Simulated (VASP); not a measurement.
Calculation: PBE GGA with D3 dispersion (Becke-Johnson damping), VASP's PBE PAW potentials (set 64) (plane waves; VASP).

VASP ran on this input.

### INCAR
```
! general
SYSTEM   =  MoTe2 on Pd
PREC     =  Normal
ENCUT    =  350   ! plane-wave cut-off (eV)
LREAL    =  Auto
LASPH    =  T
SYMPREC  =  1E-4

! electronic loop
EDIFF    =  1E-5   ! SCF stop (eV)
NELM     =  100
NELMIN   =  4
ALGO     =  Normal   ! blocked Davidson
LMAXMIX  =  4   ! l cut-off of mixed one-centre charges

! smearing
ISMEAR   =  1   ! Methfessel-Paxton
SIGMA    =  0.1   ! width (eV)

! functional
GGA      =  PE   ! PBE
IVDW     =  12   ! D3, Becke-Johnson

! ions
IBRION   =  2   ! conjugate gradients
NSW      =  120   ! most ionic steps
ISIF     =  2
EDIFFG   =  -0.03

! output
LWAVE    =  T
LCHARG   =  F

! other
LDIPOL   =  T
IDIPOL   =  3
DIPOL    =  0.5 0.5 0.5
```

### POSCAR
```
MoTe2 on Pd
1
    7.0400000000     0.0000000000     0.0000000000
   -3.5200000000     6.0968190000     0.0000000000
    0.0000000000     0.0000000000    28.2393580000
Pd Te Mo
28 8 4
Direct
  0.0000000000   0.0000000000   0.2614260047
  0.1902755215   0.2375485719   0.3452573767
  0.2389530869   0.0485856240   0.4285675068
  0.0000000000   0.0000000000   0.5117439771
  0.1427521514   0.4285129279   0.2613523673
  0.3333330000   0.6666670000   0.3448122952
  0.3798513067   0.4759867602   0.4278731423
  0.1413939954   0.4302176993   0.5123234714
  0.2857607765   0.8572478486   0.2613523673
  0.4761189700   0.0952378179   0.3454670446
  0.5240132398   0.9038645465   0.4278731423
  0.2888237038   0.8586060046   0.5123234714
  0.4288144059   0.2857343694   0.2613556933
  0.6191188479   0.5238810300   0.3454670446
  0.6666670000   0.3333330000   0.4285196086
  0.4290882610   0.2877552950   0.5128047250
  0.5714870721   0.7142392235   0.2613523673
  0.7624514281   0.9527269496   0.3452573767
  0.8096325372   0.7610469131   0.4285675068
  0.5697823007   0.7111762962   0.5123234714
  0.7142656306   0.1430800365   0.2613556933
  0.9047621821   0.3808811521   0.3454670446
  0.9514143760   0.1903674628   0.4285675068
  0.7122447050   0.1413329659   0.5128047250
  0.8569199635   0.5711855941   0.2613556933
  0.0472730504   0.8097244785   0.3452573767
  0.0961354535   0.6201486933   0.4278731423
  0.8586670341   0.5709117390   0.5128047250
  0.5003348866   0.4989517448   0.7301042943
  0.4985347010   0.4981559647   0.6013775779
  0.5010482552   0.0013831417   0.7301042943
  0.5018440353   0.0003787363   0.6013775779
  0.9986168583   0.4996651134   0.7301042943
  0.9996212637   0.5014652990   0.6013775779
  0.0000000000   0.0000000000   0.7293717092
  0.0000000000   0.0000000000   0.6038741538
  0.6666670000   0.3333330000   0.6657872896
  0.6605759146   0.8299556458   0.6664814545
  0.1693807312   0.3394240854   0.6664814545
  0.1700443542   0.8306192688   0.6664814545
```

File KPOINTS:
```
Automatic mesh
0
Gamma
4 4 1
0 0 0
```

POTCAR, in this order: Pd Te Mo (PBE.64 set). Program: vasp_std.

### Question
What will the output report for the number of irreducible k-points (NKPTS), largest plane-wave count, number of space-group operations, FFT grid (NGX, NGY, NGZ)?

### Answer

number of irreducible k-points (NKPTS): 4
largest plane-wave count: 18087
number of space-group operations: 3
FFT grid (NGX, NGY, NGZ): 32 × 32 × 140

The cell is a stack of two materials on one in-plane lattice.
